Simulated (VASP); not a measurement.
A cell of PtAl$_{2}$ (fluorite) near equilibrium:

```
CELL_PARAMETERS angstrom
      0.00000     2.97140     2.97140
      2.97140     0.00000     2.97140
      2.97140     2.97140     0.00000
ATOMIC_POSITIONS crystal
  Al 0.25000 0.25000 0.25000
  Al 0.75000 0.75000 0.75000
  Pt 0.00000 0.00000 0.00000
```

Level of theory: PBE GGA, VASP's PBE PAW potentials (set 64) (plane waves; VASP 6.6.1).

```json
[
 {"run": "as it is", "ΔE (meV/atom)": "0.0", "σxx": "0.06", "σyy": "0.06", "σzz": "0.06", "largest shear component, with its sign (GPa)": "0.00", "largest force (eV/Å)": "0.000"},
 {"run": "after one change", "ΔE (meV/atom)": "0.6", "σxx": "0.06", "σyy": "0.06", "σzz": "0.11", "largest shear component, with its sign (GPa)": "-0.65", "largest force (eV/Å)": "0.141"}
]
```
Stress is in GPa, positive when the cell is compressed.

### Question
What was changed between the two runs?
(A) biaxial strain of -1.5 % in the xz plane
(B) uniaxial strain of +0.5 % along z
(C) atom 2 (Al) moved by -0.025 Å along z
(D) atom 2 (Al) moved by -0.150 Å along x

### Answer
C, atom 2 (Al) moved by -0.025 Å along z

The compound is PtAl2 in the fluorite structure.
